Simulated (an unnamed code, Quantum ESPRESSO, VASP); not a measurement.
## CsPbCl₃ (P1, 5 atoms in the cell) computed with different codes at matched settings

Self-consistent single point, at a second geometry (atoms moved at random). First geometry:

```yaml
crystal:
  lattice:
    - [5.71098, 0.00000, 0.00000]
    - [0.00000, 5.71098, 0.00000]
    - [0.00000, 0.00000, 5.71098]
  atoms:
    - { symbol: Cs, position: [0.00000, 0.00000, 0.00000] }
    - { symbol: Pb, position: [0.50000, 0.50000, 0.50000] }
    - { symbol: Cl, position: [0.50000, 0.00000, 0.50000] }
    - { symbol: Cl, position: [0.00000, 0.50000, 0.50000] }
    - { symbol: Cl, position: [0.50000, 0.50000, 0.00000] }
```

Second geometry:
```yaml
crystal:
  lattice:
    - [5.71098, 0.00000, 0.00000]
    - [0.00000, 5.71098, 0.00000]
    - [0.00000, 0.00000, 5.71098]
  atoms:
    - { symbol: Cs, position: [0.99158, 0.00284, 0.01078] }
    - { symbol: Pb, position: [0.50368, 0.50025, 0.49935] }
    - { symbol: Cl, position: [0.50641, 0.99240, 0.49628] }
    - { symbol: Cl, position: [0.99355, 0.50881, 0.50356] }
    - { symbol: Cl, position: [0.50478, 0.49571, 0.99004] }
```

Shared settings, as the unnamed code writes them: kpoints.mp_grid.grid = 5 5 5; scf.occupations.method = fermi_dirac; scf.occupations.width = 0.02 eV. Potentials and cutoffs stand in the table.

| code | model | ΔF from the first geometry (meV/atom) | pressure (GPa) | largest force (eV/Å) | gap on the mesh (eV) | cutoff |
|---|---|---|---|---|---|---|
| VASP | PBE, VASP's PBE PAW potentials (set 64) | 1.7 | 0.02 | 0.116 | 3.047 | 300 eV |
| unnamed code | PBE, default PAW files | 1.7 | 0.33 | 0.116 | 3.039 | 420 eV |
| Quantum ESPRESSO | PBE, PseudoDojo standard norm-conserving (PBE) pseudopotentials | 1.7 | 0.29 | 0.119 | 3.044 | 65 Ry |

Size of the force on each atom (eV/Å): Sizes of forces hide their directions.

| code | Cs1 | Pb2 | Cl3 | Cl4 | Cl5 |
|---|---|---|---|---|---|
| VASP | 0.015 | 0.116 | 0.085 | 0.103 | 0.101 |
| unnamed code | 0.015 | 0.116 | 0.085 | 0.103 | 0.101 |
| Quantum ESPRESSO | 0.015 | 0.119 | 0.088 | 0.106 | 0.104 |

Gaps are read on the mesh. This Γ-centred 5 × 5 × 5 mesh misses the zone corner R, where the cubic perovskite has its band edges, so the gaps printed here are well above the true PBE gap and serve only to compare the codes.

Spin-orbit coupling is off in all three runs; with lead, it would narrow the gap markedly.

The spread over the programs that give each value: ΔF from the first geometry within 0.0 meV/atom; pressure within 0.31 GPa; largest force within 0.003 eV/Å; gap on the mesh within 0.008 eV.

The unnamed code's pressure is given at a fixed set of plane waves, as the other plane-wave codes print theirs.

VASP's run is marked for a possible Pulay error in its stress at this cutoff; no cutoff test was made.

The starting cell has typed, rounded lattice constants, without a prior relaxation at this level. Its lattice was rescaled by a random factor within 2.5 % of one. For this run, on top of that: atoms moved at random.

Left out of this page: CP2K and SIESTA (not drawn, or without a comparable value).

Keys are those of the unnamed code.
